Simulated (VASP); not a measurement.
Computed with TPSS meta-GGA, VASP's PBE PAW potentials (set 64) (plane waves; VASP).

Input for VASP

File POSCAR:
```
Li
1.0
 -1.6711311316   1.6711311316   1.6711311316
  1.6711311316  -1.6711311316   1.6711311316
  1.6711311316   1.6711311316  -1.6711311316
Li
1
Direct
  0.0000000000   0.0000000000   0.0000000000
```

INCAR:
```
ALGO = Normal
EDIFF = 1E-6
EDIFFG = -0.01
ENCUT = 520
IBRION = 2
ISIF = 3
ISMEAR = 1
LASPH = .TRUE.
LCHARG = .FALSE.
LMIXTAU = .TRUE.
LREAL = .FALSE.
LWAVE = .FALSE.
METAGGA = TPSS
NELM = 100
NSW = 60
PREC = Accurate
SIGMA = 0.1
SYSTEM = Li
```

KPOINTS:
```
Automatic mesh
0
Gamma
14 14 14
0 0 0
```

POTCAR, in this order: Li_sv (PBE.64 set). Program: vasp_std.

What VASP printed:

OSZICAR:
```
       N       E                     dE             d eps       ncg     rms          rms(c)
DAV:   1     0.404621583895E+02    0.40462E+02   -0.32977E+05  1040   0.129E+06
DAV:   2     0.389632885318E+02   -0.14989E+01   -0.14927E+01  1040   0.971E+03
DAV:   3     0.134029216811E+01   -0.37623E+02   -0.37486E+02  2080   0.195E+03
DAV:   4    -0.163450388952E+01   -0.29748E+01   -0.28179E+01  2080   0.341E+02
DAV:   5    -0.264118173116E+01   -0.10067E+01   -0.10047E+01  2070   0.264E+02    0.148E+00
DAV:   6    -0.255625399683E+01    0.84928E-01   -0.10564E+01  1560   0.326E+01    0.568E-01
DAV:   7    -0.264916619181E+01   -0.92912E-01   -0.33101E-01  1165   0.649E+00    0.310E-01
DAV:   8    -0.264794621597E+01    0.12200E-02   -0.26298E-02  1490   0.238E+00    0.128E-01
DAV:   9    -0.279459862055E+01   -0.14665E+00   -0.19031E-01  1040   0.349E+00    0.930E-02
DAV:  10    -0.264375646699E+01    0.15084E+00   -0.17840E-01  1040   0.427E+00    0.441E-02
DAV:  11    -0.265587541898E+01   -0.12119E-01   -0.61726E-02  1040   0.243E+00    0.171E-01
DAV:  12    -0.265385882552E+01    0.20166E-02   -0.47896E-03  1070   0.860E-01    0.112E-01
DAV:  13    -0.265420002744E+01   -0.34120E-03   -0.29345E-04  1350   0.237E-01    0.108E-01
DAV:  14    -0.265420337760E+01   -0.33502E-05   -0.20689E-06  1275   0.153E-02    0.107E-01
DAV:  15    -0.265435738930E+01   -0.15401E-03   -0.11417E-05  1190   0.385E-02    0.110E-01
DAV:  16    -0.265452217116E+01   -0.16478E-03   -0.37915E-05  1140   0.719E-02    0.118E-01
DAV:  17    -0.265435320236E+01    0.16897E-03   -0.55445E-05  1040   0.705E-02    0.115E-01
DAV:  18    -0.265485316620E+01   -0.49996E-03   -0.13682E-04  1110   0.233E-01    0.882E-02
DAV:  19    -0.265486537500E+01   -0.12209E-04   -0.28491E-05  1040   0.842E-02    0.647E-02
DAV:  20    -0.265489262108E+01   -0.27246E-04   -0.13735E-05  1265   0.639E-02    0.504E-02
DAV:  21    -0.265529754055E+01   -0.40492E-03   -0.19234E-04  1185   0.214E-01    0.466E-02
DAV:  22    -0.265566219336E+01   -0.36465E-03   -0.34128E-04  1445   0.316E-01    0.326E-02
DAV:  23    -0.265574054523E+01   -0.78352E-04   -0.56238E-05  1380   0.139E-01    0.228E-02
DAV:  24    -0.265581459813E+01   -0.74053E-04   -0.46524E-05  1450   0.126E-01    0.156E-02
DAV:  25    -0.265591010453E+01   -0.95506E-04   -0.10388E-04  1400   0.159E-01    0.133E-02
DAV:  26    -0.265595636187E+01   -0.46257E-04   -0.83059E-05  1535   0.151E-01    0.958E-03
DAV:  27    -0.265597339664E+01   -0.17035E-04   -0.56788E-05  1510   0.127E-01    0.569E-03
DAV:  28    -0.265597281407E+01    0.58258E-06   -0.46668E-06  1050   0.403E-02
   1 F= -.26559728E+01 E0= -.26556791E+01  d E =-.265597E+01
       N       E                     dE             d eps       ncg     rms          rms(c)
DAV:   1    -0.265764907701E+01   -0.16757E-02   -0.11045E-02  1185   0.149E+00    0.209E-01
DAV:   2    -0.265698059880E+01    0.66848E-03   -0.40472E-03  1275   0.708E-01    0.164E-01
DAV:   3    -0.264539687191E+01    0.11584E-01   -0.14337E-02  1040   0.214E+00    0.118E-01
DAV:   4    -0.265645545410E+01   -0.11059E-01   -0.10746E-02  1040   0.176E+00    0.221E-02
DAV:   5    -0.265694362476E+01   -0.48817E-03   -0.63807E-03  1060   0.103E+00    0.414E-02
DAV:   6    -0.265705097653E+01   -0.10735E-03   -0.21270E-03  1065   0.524E-01    0.131E-02
DAV:   7    -0.265708643110E+01   -0.35455E-04   -0.97898E-05  1415   0.113E-01    0.816E-03
DAV:   8    -0.265709984009E+01   -0.13409E-04   -0.56244E-06  1070   0.286E-02    0.948E-03
DAV:   9    -0.265709490910E+01    0.49310E-05   -0.43235E-05  1255   0.914E-02    0.926E-03
DAV:  10    -0.265709733171E+01   -0.24226E-05   -0.89210E-06  1040   0.356E-02    0.401E-03
DAV:  11    -0.265709727164E+01    0.60068E-07   -0.48700E-07  1075   0.932E-03
   2 F= -.26570973E+01 E0= -.26568023E+01  d E =-.112446E-02
       N       E                     dE             d eps       ncg     rms          rms(c)
DAV:   1    -0.266394998691E+01   -0.68527E-02   -0.94102E-02  1180   0.433E+00    0.609E-01
DAV:   2    -0.265779758343E+01    0.61524E-02   -0.35540E-02  1275   0.206E+00    0.479E-01
DAV:   3    -0.257427639711E+01    0.83521E-01   -0.82780E-02  1040   0.483E+00    0.299E-01
DAV:   4    -0.265201524845E+01   -0.77739E-01   -0.52590E-02  1040   0.378E+00    0.402E-02
DAV:   5    -0.265594260580E+01   -0.39274E-02   -0.69105E-02  1080   0.309E+00    0.141E-01
DAV:   6    -0.265832149025E+01   -0.23789E-02   -0.21482E-02  1065   0.162E+00    0.425E-02
DAV:   7    -0.265878801441E+01   -0.46652E-03   -0.10666E-03  1405   0.372E-01    0.219E-02
DAV:   8    -0.265893861579E+01   -0.15060E-03   -0.47039E-05  1050   0.862E-02    0.242E-02
DAV:   9    -0.265897967537E+01   -0.41060E-04   -0.20544E-04  1355   0.220E-01    0.189E-02
DAV:  10    -0.265899658447E+01   -0.16909E-04   -0.23786E-05  1065   0.543E-02    0.117E-02
DAV:  11    -0.265899850657E+01   -0.19221E-05   -0.17481E-06  1175   0.236E-02    0.995E-03
DAV:  12    -0.265899412039E+01    0.43862E-05   -0.98241E-06  1065   0.271E-02    0.453E-03
DAV:  13    -0.265900429210E+01   -0.10172E-04   -0.75322E-06  1080   0.388E-02    0.469E-03
DAV:  14    -0.265900468446E+01   -0.39237E-06   -0.17881E-06  1465   0.217E-02
   3 F= -.26590047E+01 E0= -.26587066E+01  d E =-.303187E-02
       N       E                     dE             d eps       ncg     rms          rms(c)
DAV:   1    -0.265955899372E+01   -0.55470E-03   -0.79080E-03  1250   0.119E+00    0.179E-01
DAV:   2    -0.265908982937E+01    0.46916E-03   -0.24748E-03  1255   0.531E-01    0.137E-01
DAV:   3    -0.265507250548E+01    0.40173E-02   -0.43179E-03  1040   0.108E+00    0.683E-02
DAV:   4    -0.265866507301E+01   -0.35926E-02   -0.22433E-03  1040   0.779E-01    0.133E-02
DAV:   5    -0.265910511151E+01   -0.44004E-03   -0.57203E-03  1090   0.838E-01    0.444E-02
DAV:   6    -0.265908298414E+01    0.22127E-04   -0.19536E-03  1060   0.472E-01    0.125E-02
DAV:   7    -0.265914126153E+01   -0.58277E-04   -0.62744E-05  1085   0.104E-01    0.110E-02
DAV:   8    -0.265915141013E+01   -0.10149E-04   -0.54488E-06  1190   0.326E-02    0.101E-02
DAV:   9    -0.265915631966E+01   -0.49095E-05   -0.72558E-05  1270   0.130E-01    0.676E-03
DAV:  10    -0.265915578122E+01    0.53844E-06   -0.41513E-06  1040   0.214E-02
   4 F= -.26591558E+01 E0= -.26588572E+01  d E =-.318297E-02
```

File OUTCAR:
```
------------------------ aborting loop because EDIFF is reached ----------------------------------------
  FORCE on cell =-STRESS in cart. coord.  units (eV):
  Direction    XX          YY          ZZ          XY          YZ          ZX
  --------------------------------------------------------------------------------------
  Total        0.0021300      0.0021300      0.0021300      0.0000000      0.0000000     -0.0000000
  in kB        0.1716017      0.1716017      0.1716017      0.0000000      0.0000000     -0.0000000
  external PRESSURE =       0.1716017 kB  Pullay stress =       0.0000000 kB
  volume of cell :       19.89
      direct lattice vectors                 reciprocal lattice vectors
    -1.706756440  1.706756440  1.706756440     0.000000000  0.292953340  0.292953340
     1.706756440 -1.706756440  1.706756440     0.292953340  0.000000000  0.292953340
     1.706756440  1.706756440 -1.706756440     0.292953340  0.292953340  0.000000000
 POSITION                                       TOTAL-FORCE (eV/Angst)
 -----------------------------------------------------------------------------------
      1.70676      1.70676      1.70676         0.000000      0.000000     -0.000000
 -----------------------------------------------------------------------------------
    total drift:                               -0.000000     -0.000000      0.000000
  FREE ENERGIE OF THE ION-ELECTRON SYSTEM (eV)
  ---------------------------------------------------
  free  energy   TOTEN  =        -2.6591557812 eV

  energy  without entropy=       -2.6582601286  energy(sigma->0) =       -2.65885723

 reached required accuracy - stopping structural energy minimisation
```
(Selected blocks of OUTCAR.)

CONTCAR:
```
Li
   1.00000000000000
    -1.7067564403422342    1.7067564403422342    1.7067564403422342
     1.7067564403422342   -1.7067564403422342    1.7067564403422342
     1.7067564403422342    1.7067564403422342   -1.7067564403422342
  Li
     1
Direct
     1.0000000000000000    1.0000000000000000    1.0000000000000000
```

Energy and stress use the plane-wave basis of the starting cell. The volume grew from 18.67 to 19.89 Å³ on that fixed basis, so the final lattice constant isn't converged, even though VASP reports the required accuracy. Restart from CONTCAR until the volume stops changing, or use a higher cutoff.

The compound is Li in the bcc structure. This run relaxes it. Symmetry was kept, so distortions that lower it aren't found. The start is the result of an earlier pass.
